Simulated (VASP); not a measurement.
OSZICAR of a VASP run on TiB$_{2}$ (AlB2 type):

OSZICAR:
```
       N       E                     dE             d eps       ncg     rms          rms(c)
DAV:   1     0.129916943887E+03    0.12992E+03   -0.93043E+03  1825   0.156E+03
DAV:   2    -0.165985844467E+02   -0.14652E+03   -0.14250E+03  1870   0.394E+02
DAV:   3    -0.264822068371E+02   -0.98836E+01   -0.97404E+01  2678   0.952E+01
DAV:   4    -0.268238565429E+02   -0.34165E+00   -0.34009E+00  2444   0.164E+01
DAV:   5    -0.268357036918E+02   -0.11847E-01   -0.11845E-01  2689   0.260E+00    0.154E+01
DAV:   6    -0.203907502075E+02    0.64450E+01   -0.29578E+01  2472   0.618E+01    0.335E+00
DAV:   7    -0.204824785624E+02   -0.91728E-01   -0.14918E+00  2013   0.123E+01    0.244E+00
DAV:   8    -0.204878079275E+02   -0.53294E-02   -0.10102E-01  2754   0.308E+00    0.526E-01
DAV:   9    -0.204888712807E+02   -0.10634E-02   -0.12513E-02  2320   0.151E+00    0.125E-01
DAV:  10    -0.204889237864E+02   -0.52506E-04   -0.30997E-03  2432   0.788E-01    0.121E-01
DAV:  11    -0.204887298338E+02    0.19395E-03   -0.54848E-04  2456   0.273E-01    0.349E-02
DAV:  12    -0.204887237962E+02    0.60375E-05   -0.36312E-05  2454   0.679E-02    0.132E-02
DAV:  13    -0.204887244262E+02   -0.63000E-06   -0.41390E-06  1865   0.207E-02
   1 F= -.20488724E+02 E0= -.20488190E+02  d E =-.160415E-02
```

Question: Which electronic solver shows in the log?

Answer: It is blocked Davidson (ALGO = Normal, or the opening steps of other solvers). The INCAR had ALGO = Normal.

Question: Can the final energy be trusted as converged?

Answer: The calculation finished and met its thresholds. It stopped with EDIFF = 1E-6, NELM = 100 (PBE GGA + U (Dudarev), plane waves, VASP's PBE PAW potentials (set 64)).

The compound is TiB2 in the AlB2 type structure. The cell was not relaxed at this level. The run is one of a series of settings (LDAU = .TRUE., LDAUJ = 0 0, LDAUL = 2 -1, LDAUTYPE = 2, LDAUU = 5.0 0, LMAXMIX = 2 against the base run), some of them coarse on purpose.
